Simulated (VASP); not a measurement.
Computed with PBE GGA, VASP's PBE PAW potentials (set 64) (plane waves; VASP 6.6.1).

Input for VASP

**POSCAR**
```
Os
1
    2.7461300000     0.0000000000     0.0000000000
   -1.3730650000     2.3782180000     0.0000000000
    0.0000000000     0.0000000000     4.3263100000
Os
2
Direct
  0.3395030000   0.6520800000   0.2444450000
  0.6604970000   0.3479200000   0.7555550000
```

### INCAR
```
SYSTEM = Os
PREC = Accurate; ENCUT = 300; LREAL = .False.
LASPH = .True.
EDIFF = 1E-6; NELM = 100; ALGO = Normal
LMAXMIX = 6
ISMEAR = -1; SIGMA = 0.1
GGA = PE
ISIF = 2
LWAVE = .False.; LCHARG = .False.
```

File KPOINTS:
```
Automatic
0
Gamma
9 9 5
```

POTCAR, in this order: Os (PBE.64 set). Program: vasp_std.

What VASP printed:

**OSZICAR**
```
       N       E                     dE             d eps       ncg     rms          rms(c)
DAV:   1     0.526395531925E+02    0.52640E+02   -0.55816E+03  4964   0.808E+02
DAV:   2    -0.208112111030E+02   -0.73451E+02   -0.66240E+02  5712   0.300E+02
DAV:   3    -0.238365440394E+02   -0.30253E+01   -0.29003E+01  5492   0.522E+01
DAV:   4    -0.238834122099E+02   -0.46868E-01   -0.46605E-01  5556   0.563E+00
DAV:   5    -0.238839713599E+02   -0.55915E-03   -0.55907E-03  5476   0.505E-01    0.249E+01
DAV:   6    -0.227828041218E+02    0.11012E+01   -0.11937E+00  5188   0.938E+00    0.116E+01
DAV:   7    -0.224590813423E+02    0.32372E+00   -0.87322E-01  5424   0.793E+00    0.557E-01
DAV:   8    -0.224542637134E+02    0.48176E-02   -0.76090E-03  4988   0.716E-01    0.409E-01
DAV:   9    -0.224514282694E+02    0.28354E-02   -0.24574E-03  5108   0.534E-01    0.575E-02
DAV:  10    -0.224514463300E+02   -0.18061E-04   -0.77439E-05  5648   0.834E-02    0.101E-02
DAV:  11    -0.224514288078E+02    0.17522E-04   -0.28327E-06  4556   0.176E-02    0.291E-03
DAV:  12    -0.224514260519E+02    0.27559E-05   -0.39697E-07  2568   0.582E-03    0.643E-04
DAV:  13    -0.224514259687E+02    0.83205E-07   -0.31922E-08  2524   0.218E-03
   1 F= -.22451426E+02 E0= -.22433514E+02  d E =-.358234E-01
```

### OUTCAR
```
------------------------ aborting loop because EDIFF is reached ----------------------------------------
  FORCE on cell =-STRESS in cart. coord.  units (eV):
  Direction    XX          YY          ZZ          XY          YZ          ZX
  --------------------------------------------------------------------------------------
  Total        0.6250780      0.1604866      1.1469068     -0.2405006      0.1121630     -0.1364020
  in kB       35.4449530      9.1003677     65.0351747    -13.6375493      6.3601846     -7.7346535
  external PRESSURE =      36.5268318 kB  Pullay stress =       0.0000000 kB
  volume of cell :       28.25
      direct lattice vectors                 reciprocal lattice vectors
     2.746130000  0.000000000  0.000000000     0.364148820  0.210241450  0.000000000
    -1.373065000  2.378218000  0.000000000     0.000000000  0.420482899  0.000000000
     0.000000000  0.000000000  4.326310000     0.000000000  0.000000000  0.231143862
 POSITION                                       TOTAL-FORCE (eV/Angst)
 -----------------------------------------------------------------------------------
      0.03697      1.55079      1.05754        -0.681694      0.686112      0.840486
      1.33609      0.82743      3.26877         0.681694     -0.686112     -0.840486
 -----------------------------------------------------------------------------------
    total drift:                               -0.000000     -0.000000     -0.000000
  FREE ENERGIE OF THE ION-ELECTRON SYSTEM (eV)
  ---------------------------------------------------
  free  energy   TOTEN  =       -22.4514259687 eV

  energy  without entropy=      -22.4156025800  energy(sigma->0) =      -22.43351427
```
(Selected blocks of OUTCAR.)

At this cut-off the stress carries a Pulay error, which pulls relaxed volumes low.

The structure comes from a computed database's Os entry; how it stands against other phases isn't given here. The cell was not relaxed at this level, atoms are displaced from their ideal sites.
